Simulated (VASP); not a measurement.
These are PBEsol GGA, VASP's PBE PAW potentials (set 64) (plane waves; VASP 6.6.1) values and carry that method's errors. Each cell was relaxed at this level, without spin-orbit coupling.

Question: Which of these comes out without a gap?
(A) TiO2, P4_2/mnm (136)
(B) C, P6_3/mmc (194)
(C) InP, F-43m (216)
(D) ZnO, P6_3mc (186)

Answer: B, C, P6_3/mmc (194). The others have gaps of 1.83 eV (TiO2, P4_2/mnm (136)), 0.68 eV (ZnO, P6_3mc (186)), 0.57 eV (InP, F-43m (216)).
